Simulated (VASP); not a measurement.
Level of theory: PBEsol GGA, VASP's PBE PAW potentials (set 64) (plane waves; VASP).

A VASP calculation is set up with these files.

INCAR:
```
! general
SYSTEM  = HgTe
PREC    = Accurate
ENCUT   = 500
LREAL   = .FALSE.
LASPH   = .TRUE.

! electronic loop
EDIFF   = 1E-6
NELM    = 100
ALGO    = Normal
LMAXMIX = 6

! smearing
ISMEAR  = 1
SIGMA   = 0.1

! functional
GGA     = PS

! ions
IBRION  = 2
NSW     = 40
ISIF    = 3
EDIFFG  = -0.02
PSTRESS = 300

! output
LWAVE   = .FALSE.
LCHARG  = .FALSE.
```

File KPOINTS:
```
Automatic mesh
0
Gamma
11 11 11
0 0 0
```

### POSCAR
```
HgTe
1
    0.0000000000     2.9969839655     2.9969839655
    2.9969839655     0.0000000000     2.9969839655
    2.9969839655     2.9969839655     0.0000000000
Hg Te
1 1
Direct
  0.0000000000   0.0000000000   0.0000000000
  0.2500000000   0.2500000000   0.2500000000
```

POTCAR, in this order: Hg Te (PBE.64 set). Program: vasp_std.

Output

File OSZICAR:
```
       N       E                     dE             d eps       ncg     rms          rms(c)
DAV:   1     0.109652305104E+03    0.10965E+03   -0.83162E+03  1464   0.119E+03
DAV:   2    -0.132534450245E-01   -0.10967E+03   -0.10511E+03  1586   0.278E+02
DAV:   3    -0.389965938037E+01   -0.38864E+01   -0.38710E+01  1806   0.542E+01
DAV:   4    -0.393417663619E+01   -0.34517E-01   -0.34511E-01  1956   0.477E+00
DAV:   5    -0.393435498185E+01   -0.17835E-03   -0.17835E-03  1761   0.269E-01    0.132E+01
DAV:   6    -0.365514988339E+01    0.27921E+00   -0.64660E-01  1716   0.132E+01    0.957E+00
DAV:   7    -0.363368186361E+01    0.21468E-01   -0.18026E-01  1654   0.375E+00    0.260E+00
DAV:   8    -0.363029911584E+01    0.33827E-02   -0.23543E-02  1546   0.225E+00    0.905E-01
DAV:   9    -0.363006916233E+01    0.22995E-03   -0.12769E-03  1611   0.402E-01    0.260E-01
DAV:  10    -0.363006280499E+01    0.63573E-05   -0.11631E-04  1709   0.106E-01    0.607E-02
DAV:  11    -0.363006795561E+01   -0.51506E-05   -0.26470E-05  1689   0.610E-02    0.382E-02
DAV:  12    -0.363006633199E+01    0.16236E-05   -0.47357E-06  1596   0.294E-02    0.824E-03
DAV:  13    -0.363006633853E+01   -0.65377E-08   -0.10637E-06  1071   0.710E-03
   1 F= 0.64507088E+01 E0= 0.64506926E+01  d E =0.645071E+01
       N       E                     dE             d eps       ncg     rms          rms(c)
DAV:   1    -0.117768925168E+02   -0.81468E+01   -0.18675E+02  1686   0.182E+02    0.322E+01
DAV:   2    -0.114478404149E+01    0.10632E+02   -0.35179E+01  1606   0.891E+01    0.786E+00
DAV:   3    -0.615294075015E+00    0.52949E+00   -0.18143E+00  1491   0.127E+01    0.327E+00
DAV:   4    -0.457135240427E+00    0.15816E+00   -0.22456E-01  1576   0.259E+00    0.212E+00
DAV:   5    -0.443335155095E+00    0.13800E-01   -0.26876E-02  1739   0.152E+00    0.117E+00
DAV:   6    -0.444123335603E+00   -0.78818E-03   -0.52966E-03  1676   0.688E-01    0.210E-01
DAV:   7    -0.444264729799E+00   -0.14139E-03   -0.27339E-04  1805   0.171E-01    0.844E-02
DAV:   8    -0.444259983965E+00    0.47458E-05   -0.23766E-05  1546   0.335E-02    0.384E-02
DAV:   9    -0.444267520161E+00   -0.75362E-05   -0.55359E-06  1761   0.285E-02    0.622E-03
DAV:  10    -0.444267749351E+00   -0.22919E-06   -0.72706E-07   813   0.918E-03
   2 F= 0.73948899E+01 E0= 0.73948855E+01  d E =0.944181E+00
       N       E                     dE             d eps       ncg     rms          rms(c)
DAV:   1    -0.830900612700E+01   -0.78647E+01   -0.10693E+02  1571   0.147E+02    0.288E+01
DAV:   2    -0.388380873075E+01    0.44252E+01   -0.10882E+01  1536   0.565E+01    0.133E+01
DAV:   3    -0.335852920425E+01    0.52528E+00   -0.90117E-01  1596   0.119E+01    0.119E+01
DAV:   4    -0.315463969432E+01    0.20389E+00   -0.23554E-01  1521   0.394E+00    0.316E+00
DAV:   5    -0.314394945592E+01    0.10690E-01   -0.20281E-02  1636   0.158E+00    0.866E-01
DAV:   6    -0.314379482595E+01    0.15463E-03   -0.22201E-03  1581   0.437E-01    0.520E-01
DAV:   7    -0.314378747248E+01    0.73535E-05   -0.64212E-04  1657   0.367E-01    0.231E-01
DAV:   8    -0.314383162131E+01   -0.44149E-04   -0.25853E-04  1671   0.159E-01    0.179E-02
DAV:   9    -0.314383318135E+01   -0.15600E-05   -0.72808E-06  1739   0.293E-02    0.298E-02
DAV:  10    -0.314383365762E+01   -0.47627E-06   -0.59806E-07  1018   0.726E-03
   3 F= 0.63393055E+01 E0= 0.63393125E+01  d E =-.111403E+00
       N       E                     dE             d eps       ncg     rms          rms(c)
DAV:   1    -0.311140983162E+01    0.32423E-01   -0.42111E-02  1651   0.283E+00    0.336E-01
DAV:   2    -0.310941896493E+01    0.19909E-02   -0.48987E-03  1631   0.123E+00    0.145E-01
DAV:   3    -0.310923204695E+01    0.18692E-03   -0.51358E-04  1516   0.261E-01    0.130E-01
DAV:   4    -0.310920248749E+01    0.29559E-04   -0.84711E-05  1621   0.985E-02    0.149E-02
DAV:   5    -0.310919991630E+01    0.25712E-05   -0.13372E-05  1609   0.580E-02    0.129E-02
DAV:   6    -0.310920026630E+01   -0.35000E-06   -0.19722E-06   936   0.153E-02
   4 F= 0.63387419E+01 E0= 0.63387510E+01  d E =-.111967E+00
       N       E                     dE             d eps       ncg     rms          rms(c)
DAV:   1    -0.309711645381E+01    0.12083E-01   -0.51545E-03  1651   0.989E-01    0.119E-01
DAV:   2    -0.309686854193E+01    0.24791E-03   -0.60557E-04  1621   0.433E-01    0.516E-02
DAV:   3    -0.309684569858E+01    0.22843E-04   -0.63909E-05  1521   0.920E-02    0.461E-02
DAV:   4    -0.309684290163E+01    0.27969E-05   -0.10570E-05  1641   0.347E-02    0.540E-03
DAV:   5    -0.309684275468E+01    0.14696E-06   -0.15892E-06   796   0.205E-02
   5 F= 0.63387207E+01 E0= 0.63387305E+01  d E =-.111988E+00
```

**OUTCAR**
```
------------------------ aborting loop because EDIFF is reached ----------------------------------------
  FORCE on cell =-STRESS in cart. coord.  units (eV):
  Direction    XX          YY          ZZ          XY          YZ          ZX
  --------------------------------------------------------------------------------------
  Total        9.4554088      9.4554088      9.4554088     -0.0000000      0.0000000      0.0000000
  in kB      300.6309760    300.6309760    300.6309760     -0.0000000      0.0000000      0.0000000
  external PRESSURE =       0.6309760 kB  Pullay stress =     300.0000000 kB
  volume of cell :       50.39
      direct lattice vectors                 reciprocal lattice vectors
     0.000000000  2.931629323  2.931629323    -0.170553622  0.170553622  0.170553622
     2.931629323  0.000000000  2.931629323     0.170553622 -0.170553622  0.170553622
     2.931629323  2.931629323  0.000000000     0.170553622  0.170553622 -0.170553622
 POSITION                                       TOTAL-FORCE (eV/Angst)
 -----------------------------------------------------------------------------------
      0.00000      0.00000      0.00000        -0.000000     -0.000000     -0.000000
      1.46581      1.46581      1.46581         0.000000      0.000000      0.000000
 -----------------------------------------------------------------------------------
    total drift:                               -0.000000     -0.000000     -0.000000
  FREE ENERGIE OF THE ION-ELECTRON SYSTEM (eV)
  ---------------------------------------------------
  free  energy   TOTEN  =        -3.0968427547 eV

  energy  without entropy=       -3.0968132297  energy(sigma->0) =       -3.09683291
  enthalpy is  TOTEN    =         6.3387206857 eV   P V=        9.4355634404

 reached required accuracy - stopping structural energy minimisation
```
(Selected blocks of OUTCAR.)

CONTCAR:
```
HgTe
   1.00000000000000
     0.0000000000000000    2.9316293230935448    2.9316293230935448
     2.9316293230935448    0.0000000000000000    2.9316293230935448
     2.9316293230935448    2.9316293230935448    0.0000000000000000
  Hg              Te
     1     1
Direct
     0.0000000000000000    0.0000000000000000    0.0000000000000000
     0.2500000000000000    0.2500000000000000    0.2500000000000000
```

Energy and stress use the plane-wave basis of the starting cell.

The compound is HgTe in the zinc blende structure. This run relaxes it under an external pressure of 30 GPa. Real HgTe turns into denser phases at far lower pressure, so the compressed zinc blende cell is hypothetical. Symmetry was kept, so distortions that lower it aren't found.
